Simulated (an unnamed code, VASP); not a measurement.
**Au (Au wire along [100], 13 atoms a period) in two plane-wave programs**

Aim: how closely do two programs agree when they are given the same cell, functional and k mesh? Of the first pair: The structure shown is the start of the unnamed-code relaxation below; VASP solves that cell, so the two are compared at the walk's first step.

Calculated with the unnamed code; plane waves, with VASP 6.6.1 beside it; PBE.

**1. The structure**

The cell holds 13 atoms: 13 Au. Its edges and angles: a = 15.120 Å, b = 15.120 Å, c = 4.160 Å, α = 90.0°, β = 90.0°, γ = 90.0°. Vacuum lies along a and b. The structure's axis is c.

**2. The unnamed code: relaxation, PBE**

The unnamed code runs on its PAW soft_1 files.

The two programs are compared at the cell with which this relaxation starts, whose forces are those of its first step.

Input file input.yaml:

```yaml
crystal:
  lattice:
    - [15.12, 0.0, 0.0]
    - [0.0, 15.12, 0.0]
    - [0.0, 0.0, 4.16]
  atoms:
    - { symbol: Au, position: [0.224867725, 0.5, 0.0] }
    - { symbol: Au, position: [0.362433862, 0.362433862, 0.0] }
    - { symbol: Au, position: [0.362433862, 0.637566138, 0.0] }
    - { symbol: Au, position: [0.5, 0.224867725, 0.0] }
    - { symbol: Au, position: [0.5, 0.5, 0.0] }
    - { symbol: Au, position: [0.5, 0.775132275, 0.0] }
    - { symbol: Au, position: [0.637566138, 0.362433862, 0.0] }
    - { symbol: Au, position: [0.637566138, 0.637566138, 0.0] }
    - { symbol: Au, position: [0.775132275, 0.5, 0.0] }
    - { symbol: Au, position: [0.362433862, 0.5, 0.5] }
    - { symbol: Au, position: [0.5, 0.362433862, 0.5] }
    - { symbol: Au, position: [0.5, 0.637566138, 0.5] }
    - { symbol: Au, position: [0.637566138, 0.5, 0.5] }
kpoints:
  mp_grid: { grid: [1, 1, 20] }
scf:
  occupations: { method: fermi_dirac, width: 0.05 }
hamiltonian:
  xc: pbe
  pseudopotentials: { kind: paw, paw: { folder: soft_1 } }
relax:
  cell: { fix: [a, b, alpha, beta, gamma] }
  max_steps: 45
  f_tol: 0.03
```

Run with:

```sh
dft run input.yaml --threads 4 --pin off --max-ram 16384MiB --backend cpu --events-out ev --progress --plain --runs-dir out
```

Numbers of over 12 decimals in the logs are rounded to 6 here.

What it wrote:

```text
Engine: dft, aarch64-unknown-linux-gnu
Pseudopotentials: kind: paw
Pseudopotential: Au, paw, valence charge 19, recommended cutoff 420 eV (normal), soft_1/Au.paw
Functional definition: PBE
  parameter kappa = 0.804
  parameter beta = 0.066725
  exchange = pbe_x(kappa = kappa, mu = beta*pi^2/3)
  correlation = pbe_c(beta = beta)
Crystal: 13 atoms, lattice volume = 951.036 Å³
Basis set: ecut = 420 eV, 18541 PW (Γ), exchange–correlation on 216×216×60 points (8 copies of the dense FFT grid, shifted against one another)
Bands: 149, of which v1, the nominal top of the filled ones, is band 124 counted from 1 (123 counted from 0)
Symmetry: 16 space group operations
Space group: P4/mmm (ITA 123), of the structure as read, at distance tolerance 9.8e-5 Å
k-points: 11 of 20
Non-local potential: Au, projectors of the file, l = 0: 3, l = 1: 2, l = 2: 2, l = 3: 1
PAW form: soft (Blöchl's): semilocal exchange-correlation on the pseudo side does not see the compensation charge
PAW one-centre angular grid: Au, 590 points (default); XC on 64 Gauss nodes
Initial density: superposition of atomic densities (neutral atoms: chi_scale 0, normalization atom)
Initial wavefunctions: pseudopotential atomic-orbital guess
Functional: x = pbe(κ = 0.804, μ = 0.219515), c = pbe(β = 0.066725)
SCF iter   1: F=—  HF=-170959.584204 eV  |F-HF|=—  |Δ(HF+E_count)|=         —  Δρ=2.63e-2  dr2=8.48e0  ethr=3.10e-3  ⟨swp⟩=6.8  Hψ=6538  notcnv=0  defer=45
preconditioner: auto → LDOS  [insulator: Δε(μ)=0.158 eV  Ē_g=6.840 eV  σ=0.050 eV  W_gap=0.52  n_scr=178 (ndim 8)  ℏωp=14.4 eV  f_vac=0.649  D(μ)=5.43/eV (n_scr^D=20)  ε∞_Penn≈5.4  β→1.0]
SCF iter   2: F=—  HF=-170959.907333 eV  |F-HF|=—  |Δ(HF+E_count)|=   3.23e-1  Δρ=2.83e-2  dr2=8.82e0  ethr=3.10e-3  ⟨swp⟩=3.0  Hψ=3341  notcnv=0  defer=173
SCF iter   3: F=—  HF=-170957.242823 eV  |F-HF|=—  |Δ(HF+E_count)|=    2.66e0  Δρ=2.65e-3  dr2=7.63e-2  ethr=3.10e-3  ⟨swp⟩=2.5  Hψ=3077  notcnv=0  defer=177
SCF iter   4: F=—  HF=-170957.243014 eV  |F-HF|=—  |Δ(HF+E_count)|=   1.91e-4  Δρ=1.19e-3  dr2=4.02e-2  ethr=3.09e-5  ⟨swp⟩=2.2  Hψ=2779  notcnv=0  defer=177
SCF iter   5: F=—  HF=-170957.237283 eV  |F-HF|=—  |Δ(HF+E_count)|=   5.73e-3  Δρ=4.02e-4  dr2=1.32e-3  ethr=1.63e-5  ⟨swp⟩=2.0  Hψ=2258  notcnv=0  defer=177
SCF iter   6: F=—  HF=-170957.237948 eV  |F-HF|=—  |Δ(HF+E_count)|=   6.65e-4  Δρ=1.17e-4  dr2=2.29e-4  ethr=5.35e-7  ⟨swp⟩=2.1  Hψ=2291  notcnv=0  defer=177
SCF iter   7: F=—  HF=-170957.237966 eV  |F-HF|=—  |Δ(HF+E_count)|=   1.83e-5  Δρ=3.58e-5  dr2=1.20e-5  ethr=9.28e-8  ⟨swp⟩=2.0  Hψ=2257  notcnv=0  defer=177
SCF iter   8: F=—  HF=-170957.238959 eV  |F-HF|=—  |Δ(HF+E_count)|=   9.93e-4  Δρ=1.18e-5  dr2=1.52e-6  ethr=4.86e-9  ⟨swp⟩=3.6  Hψ=3520  notcnv=0  defer=177
SCF iter   9: F=—  HF=-170957.238960 eV  |F-HF|=—  |Δ(HF+E_count)|=   1.33e-6  Δρ=4.16e-6  dr2=1.87e-7  ethr=6.14e-10  ⟨swp⟩=2.0  Hψ=2255  notcnv=0  defer=177
SCF iter  10: F=-170957.238960 eV  HF=-170957.238960 eV  |F-HF|=4.60e-8  |Δ(HF+E_count)|=   1.38e-7  Δρ=1.04e-6  dr2=1.16e-8  ethr=4.05e-11  ⟨swp⟩=4.8  Hψ=5208  notcnv=0
SCF 1 converged in 10 iterations: F = -170957.238960 eV  dr2 = 1.16e-8
  greatest PAW one-centre occupation: 1.000 electrons in one spin orbital (limit 2), on the Au atom at site 12 (counted from 0), in its partial waves of l = 0
relax step   1: F+E_penalty+E_count = -170957.23896038 eV  Δ(F+E_penalty+E_count) = +0.000e0 eV  max|allowed force component| = 1.234e0 eV/Å  Δτ_max = 0.0000 Å  P = -1.939 GPa  Ω = 951.036 Å³  fix = [a, b, alpha, beta, gamma]  reactions: a -1.756, b -1.756 GPa  (10 SCF iters, dr2 threshold 1.00e-7 eV, accepted)
[...]
relax step  14: F+E_penalty+E_count = -170959.50816490 eV  Δ(F+E_penalty+E_count) = -1.646e-2 eV  max|allowed force component| = 4.699e-2 eV/Å  Δτ_max = 0.0665 Å  P = +0.002 GPa  Ω = 630.100 Å³  energy of the carried Pulay correction = +3.680e-2 eV  fix = [a, b, alpha, beta, gamma]  reactions: a +0.003, b +0.003 GPa  (7 SCF iters, dr2 threshold 7.73e-7 eV, accepted)
[...]
relax step  15: F+E_penalty+E_count = -170959.51027395 eV  Δ(F+E_penalty+E_count) = -2.109e-3 eV  max|allowed force component| = 9.114e-3 eV/Å  Δτ_max = 0.0163 Å  P = -0.020 GPa  Ω = 629.990 Å³  energy of the carried Pulay correction = +3.682e-2 eV  fix = [a, b, alpha, beta, gamma]  reactions: a -0.029, b -0.029 GPa  (7 SCF iters, dr2 threshold 1.38e-7 eV, accepted)
[...]
relax step  16: F+E_penalty+E_count = -170959.49978904 eV  Δ(F+E_penalty+E_count) = +1.048e-2 eV  max|allowed force component| = 8.385e-3 eV/Å  Δτ_max = 0.0000 Å  P = -0.034 GPa  Ω = 629.990 Å³  fix = [a, b, alpha, beta, gamma]  reactions: a -0.041, b -0.041 GPa  stress off target by 1.93e-2 GPa on what of the cell is left free  SCF on the basis re-selected at this cell (its energy is not comparable with the rows above)  (7 SCF iters)
basis re-selected at this cell: Δ(F+E_penalty+E_count) = +1.048e-2 eV, ΔP = -0.014 GPa vs the last step (what re-selecting the basis moved, of the pressure what is left beyond the Pulay correction that the steps carried, after the strain that the cell walked since its last selection, with what the two solves' SCF thresholds leave and, on support functions, any second-order correction that the steps lacked; it is no measure of the basis error at this ecutwfc). The dense FFT grid was sized anew with the basis: this SCF ran on 108×108×20 points, the steps before it on 108×108×30, so part of this shift can come from that change (see relax.cell in the input reference). [rest of the remark cut]
SCF converged after 7 iterations
Free energy (F): -170959.499789 eV
Harris-Foulkes:  -170959.499789 eV  (|F-HF|=2.04e-10)
Internal energy: -170959.457642 eV  (E = F + TS)
E sigma→0 (E₀):  -170959.478716 eV
Entropy (-TS):   -0.042147 eV (-3.242 meV/atom)
Fermi energy:    3.698070 eV
--- Per-component energies (eV) ---
  E_band       = -6681.054495
  E_kinetic    = 7512.932438
  E_local      = -152481.487835  (includes V_loc(G=0)·N_el)
  E_nonlocal   = 1276.748072
  E_hartree    = 72777.713855
  E_xc         = -2787.464502
  E_vxc        = -3382.152291  (∫ρ·V_xc dr)
  E_paw        = -126516.763665  (= ΣΔE_a)
  E_vpaw       = -5162.541659  (= ΣTr[D̂ρ^β])
  E_aug_tail   = 0.021089  (compensation charges beyond the density's cutoff)
  E_ewald      = 29258.842904
  E_smearing   = -0.042147  (= −TS)
  E_closure    = -0.000000  (closes the sum)
  Σ components = -170959.499789   (vs F -170959.499789, Δ=0.00e0)
--- Forces (eV/Å), atoms counted from 1 ---
  atom   1  Au     0.00838464    -0.00000000     0.00000000
  atom   2  Au    -0.00152104    -0.00152104     0.00000000
  atom   3  Au    -0.00152104     0.00152104     0.00000000
  atom   4  Au    -0.00000000     0.00838464     0.00000000
  atom   5  Au     0.00000000     0.00000000     0.00000000
  atom   6  Au    -0.00000000    -0.00838464     0.00000000
  atom   7  Au     0.00152104    -0.00152104     0.00000000
  atom   8  Au     0.00152104     0.00152104     0.00000000
  atom   9  Au    -0.00838464    -0.00000000     0.00000000
  atom  10  Au    -0.00572599     0.00000000     0.00000000
  atom  11  Au     0.00000000    -0.00572599     0.00000000
  atom  12  Au     0.00000000     0.00572599     0.00000000
  atom  13  Au     0.00572599     0.00000000     0.00000000
  max |Σ_I F_I| component: 1.73e-18 eV/Å
--- Stress (GPa, compression-positive) ---
       -0.041260       0.000000       0.000000
        0.000000      -0.041260       0.000000
        0.000000       0.000000      -0.019267
  P = ⅓ Tr σ = -0.0339 GPa (-0.339 kbar)
--- Relaxed structure (15 steps of the walk, 15 accepted, 1 SCFs on fresh bases) ---
  F+E_penalty+E_count = -170959.49978904 eV   max|allowed force component| = 8.385e-3 eV/Å   (the final SCF, on the basis selected at the relaxed cell)
  cell:  # Å, volume = 629.9899 Å³
    - [15.12, 0.0, 0.0]
    - [0.0, 15.12, 0.0]
    - [0.0, 0.0, 2.755688]
  atoms:
    - { symbol: Au, position: [0.169569, 0.5, 0.0] }
    - { symbol: Au, position: [0.333964, 0.333964, 0.0] }
    - { symbol: Au, position: [0.333964, 0.666036, 0.0] }
    - { symbol: Au, position: [0.5, 0.169569, 0.0] }
    - { symbol: Au, position: [0.5, 0.5, 0.0] }
    - { symbol: Au, position: [0.5, 0.830431, 0.0] }
    - { symbol: Au, position: [0.666036, 0.333964, 0.0] }
    - { symbol: Au, position: [0.666036, 0.666036, 0.0] }
    - { symbol: Au, position: [0.830431, 0.5, 0.0] }
    - { symbol: Au, position: [0.330490, 0.5, 0.5] }
    - { symbol: Au, position: [0.5, 0.330490, 0.5] }
    - { symbol: Au, position: [0.5, 0.669510, 0.5] }
    - { symbol: Au, position: [0.669510, 0.5, 0.5] }
```

Elapsed: 7.5 min, on 4 threads of Arm Neoverse V1, shared host; peak memory 3.1 GiB.

**3. VASP: single point, PBE, start cell, pair 1**

The same cell, functional, mesh and smearing now go to VASP, with its own data sets.

Lines of VASP's logs that name or quote its potential files are left out.

Input file INCAR:

```
SYSTEM = Au
PREC = Accurate
ENCUT = 400
EDIFF = 1E-06
NELM = 120
ISMEAR = -1
SIGMA = 0.05
LREAL = .FALSE.
ALGO = Normal
GGA = PE
NBANDS = 88
LASPH = .TRUE.
LORBIT = 11
LWAVE = .FALSE.
LCHARG = .FALSE.
ISIF = 2
GGA_COMPAT = .FALSE.
KPAR = 4
```

Input file POSCAR:

```
Au
1.0
   15.1200000000      0.0000000000      0.0000000000
    0.0000000000     15.1200000000      0.0000000000
    0.0000000000      0.0000000000      4.1600000000
Au
13
Direct
    0.2248677249      0.5000000000      0.0000000000
    0.3624338624      0.3624338624      0.0000000000
    0.3624338624      0.6375661376      0.0000000000
    0.5000000000      0.2248677249      0.0000000000
    0.5000000000      0.5000000000      0.0000000000
    0.5000000000      0.7751322751      0.0000000000
    0.6375661376      0.3624338624      0.0000000000
    0.6375661376      0.6375661376      0.0000000000
    0.7751322751      0.5000000000      0.0000000000
    0.3624338624      0.5000000000      0.5000000000
    0.5000000000      0.3624338624      0.5000000000
    0.5000000000      0.6375661376      0.5000000000
    0.6375661376      0.5000000000      0.5000000000
```

Input file KPOINTS:

```
Automatic mesh
0
Gamma
1 1 20
0 0 0
```

Potentials, in the order of the species: Au (PBE family, release 64).

Run with:

```sh
mpirun -np 4 vasp_std
```

What it wrote:

```text
[banner, memory and clock lines left out]
running    4 mpi-ranks, on    1 nodes
 distrk:  each k-point on    1 cores,    4 groups
 distr:  one band on    1 cores,    1 groups

 POSCAR found type information on POSCAR Au
 POSCAR found :  1 types and      13 ions
 LDA part: xc-table for (Slater+PW92), standard interpolation
 POSCAR, INCAR and KPOINTS ok, starting setup
 FFT: planning ... GRIDC
 FFT: planning ... GRID_SOFT
 FFT: planning ... GRID
 WAVECAR not read
 entering main loop
       N       E                     dE             d eps       ncg     rms          rms(c)
DAV:   1     0.887173303016E+03    0.88717E+03   -0.48655E+04  1936   0.106E+03
DAV:   2     0.462080122159E+02   -0.84097E+03   -0.76012E+03  2448   0.222E+02
DAV:   3    -0.337782451761E+02   -0.79986E+02   -0.74556E+02  2256   0.651E+01
DAV:   4    -0.358377623235E+02   -0.20595E+01   -0.20512E+01  2248   0.105E+01
DAV:   5    -0.358934239295E+02   -0.55662E-01   -0.55630E-01  2256   0.176E+00    0.185E+01
DAV:   6    -0.335767141204E+02    0.23167E+01   -0.77108E+00  2144   0.125E+01    0.138E+01
DAV:   7    -0.334507237637E+02    0.12599E+00   -0.86946E-01  2008   0.526E+00    0.630E+00
DAV:   8    -0.334320235276E+02    0.18700E-01   -0.17051E-01  2120   0.356E+00    0.186E+00
DAV:   9    -0.334252160702E+02    0.68075E-02   -0.22754E-02  2168   0.112E+00    0.234E-01
DAV:  10    -0.334251286711E+02    0.87399E-04   -0.62789E-03  2152   0.445E-01    0.104E-01
DAV:  11    -0.334252045588E+02   -0.75888E-04   -0.89726E-04  2144   0.219E-01    0.575E-02
DAV:  12    -0.334252762553E+02   -0.71697E-04   -0.10907E-04  2136   0.637E-02    0.138E-02
DAV:  13    -0.334253162639E+02   -0.40009E-04   -0.33696E-05  2272   0.224E-02    0.130E-02
DAV:  14    -0.334253710868E+02   -0.54823E-04   -0.28837E-05  2000   0.240E-02    0.594E-03
DAV:  15    -0.334253862407E+02   -0.15154E-04   -0.24037E-06  1496   0.682E-03    0.321E-03
DAV:  16    -0.334253989575E+02   -0.12717E-04   -0.16979E-06  1328   0.271E-03    0.107E-03
DAV:  17    -0.334254023284E+02   -0.33709E-05   -0.43873E-07  1328   0.209E-03    0.688E-04
DAV:  18    -0.334254037484E+02   -0.14200E-05   -0.21453E-07  1272   0.110E-03    0.730E-04
DAV:  19    -0.334254047693E+02   -0.10209E-05   -0.19655E-07  1280   0.105E-03    0.770E-04
DAV:  20    -0.334254055201E+02   -0.75077E-06   -0.56648E-08  1296   0.884E-04
   1 F= -.33425406E+02 E0= -.33402659E+02  d E =-.454925E-01
```

OUTCAR, selected parts (step 3):

```text
ion  position               nearest neighbor table
   1  0.225  0.500  0.000-  10 2.94  10 2.94   2 2.94   3 2.94
   2  0.362  0.362  0.000-   1 2.94   4 2.94  10 2.94  11 2.94  10 2.94  11 2.94   5 2.94
   3  0.362  0.638  0.000-   1 2.94   6 2.94  10 2.94  12 2.94  10 2.94  12 2.94   5 2.94
   4  0.500  0.225  0.000-  11 2.94  11 2.94   2 2.94   7 2.94
   5  0.500  0.500  0.000-  10 2.94  11 2.94  12 2.94  13 2.94  10 2.94  11 2.94  12 2.94  13 2.94
                             2 2.94   3 2.94   7 2.94   8 2.94
   6  0.500  0.775  0.000-  12 2.94  12 2.94   3 2.94   8 2.94
   7  0.638  0.362  0.000-   4 2.94   9 2.94  11 2.94  13 2.94  11 2.94  13 2.94   5 2.94
   8  0.638  0.638  0.000-   6 2.94   9 2.94  12 2.94  13 2.94  12 2.94  13 2.94   5 2.94
   9  0.775  0.500  0.000-  13 2.94  13 2.94   7 2.94   8 2.94
  10  0.362  0.500  0.500-   1 2.94   1 2.94   3 2.94   5 2.94   2 2.94   2 2.94   3 2.94   5 2.94
                            11 2.94  12 2.94
  11  0.500  0.362  0.500-   4 2.94   4 2.94   5 2.94   7 2.94   2 2.94   2 2.94   5 2.94   7 2.94
                            10 2.94  13 2.94
  12  0.500  0.638  0.500-   6 2.94   6 2.94   3 2.94   8 2.94   3 2.94   5 2.94   5 2.94   8 2.94
                            10 2.94  13 2.94
  13  0.638  0.500  0.500-   9 2.94   9 2.94   8 2.94   5 2.94   5 2.94   7 2.94   8 2.94   7 2.94
                            11 2.94  12 2.94

  LATTYP: Found a simple tetragonal cell.
 ALAT       =    15.1200000000
 C/A-ratio  =     0.2751322751

 Subroutine GETGRP returns: Found 16 space group operations
 (whereof 16 operations were pure point group operations)

The static configuration has the point symmetry D_4h.

 Found     11 irreducible k-points:

   k-points           NKPTS =     11   k-points in BZ     NKDIM =     11   number of bands    NBANDS=     88

   dimension x,y,z NGX =   100 NGY =  100 NGZ =   28
   dimension x,y,z NGXF=   200 NGYF=  200 NGZF=   56

   ENCUT  =  400.0 eV  29.40 Ry    5.42 a.u.  24.66 24.66  6.78*2*pi/ulx,y,z

   NELECT =     143.0000    total number of electrons

 k-points in reciprocal lattice and weights: Automatic mesh
   0.00000000  0.00000000  0.00000000       0.050
   0.00000000  0.00000000  0.05000000       0.100
   0.00000000  0.00000000  0.10000000       0.100
   0.00000000  0.00000000  0.15000000       0.100
   0.00000000  0.00000000  0.20000000       0.100
   0.00000000  0.00000000  0.25000000       0.100
   0.00000000  0.00000000  0.30000000       0.100
   0.00000000  0.00000000  0.35000000       0.100
   0.00000000  0.00000000  0.40000000       0.100
   0.00000000  0.00000000  0.45000000       0.100
   0.00000000  0.00000000  0.50000000       0.050

 average (electrostatic) potential at core
       1 -73.9131       2 -74.2695       3 -74.2695       4 -73.9131       5 -74.8909
       6 -73.9131       7 -74.2695       8 -74.2695       9 -73.9131      10 -74.7839
      11 -74.7839      12 -74.7839      13 -74.7839

 E-fermi :  -1.7162

 k-point     1 :       0.0000    0.0000    0.0000
  band No.  band energies     occupation
    ...
     69      -3.1735      2.00000
     70      -2.6840      2.00000
     71      -2.5648      2.00000
     72      -1.9791      1.98964
     73      -1.9791      1.98964
     74      -0.4434      0.00000
     75      -0.4434      0.00000
     76      -0.1206      0.00000
     77       0.0285      0.00000
     78       1.3919      0.00000
    ...

 k-point     2 :       0.0000    0.0000    0.0500
  band No.  band energies     occupation
    ...
     69      -3.1883      2.00000
     70      -2.6727      2.00000
     71      -2.5528      2.00000
     72      -1.9428      1.97873
     73      -1.9428      1.97873
     74      -0.4248      0.00000
     75      -0.4248      0.00000
     76      -0.1019      0.00000
     77       0.0532      0.00000
     78       1.4202      0.00000
    ...

 k-point     3 :       0.0000    0.0000    0.1000
  band No.  band energies     occupation
    ...
     69      -3.2174      2.00000
     70      -2.6385      2.00000
     71      -2.5164      2.00000
     72      -1.8414      1.84879
     73      -1.8414      1.84879
     74      -0.3704      0.00000
     75      -0.3704      0.00000
     76      -0.0485      0.00000
     77       0.1247      0.00000
     78       0.9536      0.00000
    ...

  Total      -10.6585299    -10.6585299    -13.8996918     -0.0000000     -0.0000000      0.0000000
  in kB      -17.9560570    -17.9560570    -23.4163306     -0.0000000     -0.0000000      0.0000000
  external PRESSURE =     -19.7761482 kB  Pullay stress =       0.0000000 kB

  energy-cutoff  :      400.00
  volume of cell :      951.04
      direct lattice vectors                 reciprocal lattice vectors
    15.120000000  0.000000000  0.000000000     0.066137566  0.000000000  0.000000000
     0.000000000 15.120000000  0.000000000     0.000000000  0.066137566  0.000000000
     0.000000000  0.000000000  4.160000000     0.000000000  0.000000000  0.240384615

 POSITION                                       TOTAL-FORCE (eV/Angst)
 -----------------------------------------------------------------------------------
      3.40000      7.56000      0.00000         1.235846      0.000000     -0.000000
      5.48000      5.48000      0.00000         0.294992      0.294992      0.000000
      5.48000      9.64000      0.00000         0.294992     -0.294992     -0.000000
      7.56000      3.40000      0.00000        -0.000000      1.235846      0.000000
      7.56000      7.56000      0.00000         0.000000     -0.000000     -0.000000
      7.56000     11.72000      0.00000         0.000000     -1.235846     -0.000000
      9.64000      5.48000      0.00000        -0.294992      0.294992      0.000000
      9.64000      9.64000      0.00000        -0.294992     -0.294992     -0.000000
     11.72000      7.56000      0.00000        -1.235846     -0.000000      0.000000
      5.48000      7.56000      2.08000        -0.536124     -0.000000     -0.000000
      7.56000      5.48000      2.08000        -0.000000     -0.536124     -0.000000
      7.56000      9.64000      2.08000         0.000000      0.536124      0.000000
      9.64000      7.56000      2.08000         0.536124      0.000000      0.000000
 -----------------------------------------------------------------------------------
    total drift:                               -0.000000      0.000000      0.000000

  FREE ENERGIE OF THE ION-ELECTRON SYSTEM (eV)
  ---------------------------------------------------
  free  energy   TOTEN  =       -33.4254055201 eV

  energy  without entropy=      -33.3799130176  energy(sigma->0) =      -33.40265927

 total charge
# of ion       s       p       d       tot
------------------------------------------
    1        0.566   0.088   8.857   9.512
    2        0.522   0.174   8.827   9.523
    3        0.522   0.174   8.827   9.523
    4        0.566   0.088   8.857   9.512
    5        0.491   0.296   8.787   9.573
    6        0.566   0.088   8.857   9.512
    7        0.522   0.174   8.827   9.523
    8        0.522   0.174   8.827   9.523
    9        0.566   0.088   8.857   9.512
   10        0.501   0.264   8.762   9.527
   11        0.501   0.264   8.762   9.527
   12        0.501   0.264   8.762   9.527
   13        0.501   0.264   8.762   9.527
--------------------------------------------------
tot          6.847   2.401 114.573 123.822

[... 3 further parts left out ...]
```

[end of part 1 of 2]

[Lines on the potential files, build, host, timing and source positions are cut from VASP's logs without a mark.]

[Logs are printed without paths, hosts, clocks, repeated set-up lines and the standing remarks that a program may print on its own settings, such as how far it seeks lower states.]

[Hosts, paths, dates, database ids (printed as entryN), source tags and the programs' standing remarks are cut or masked in the printed files.]

[VASP runs that did not converge can be left out without a line of their own.]
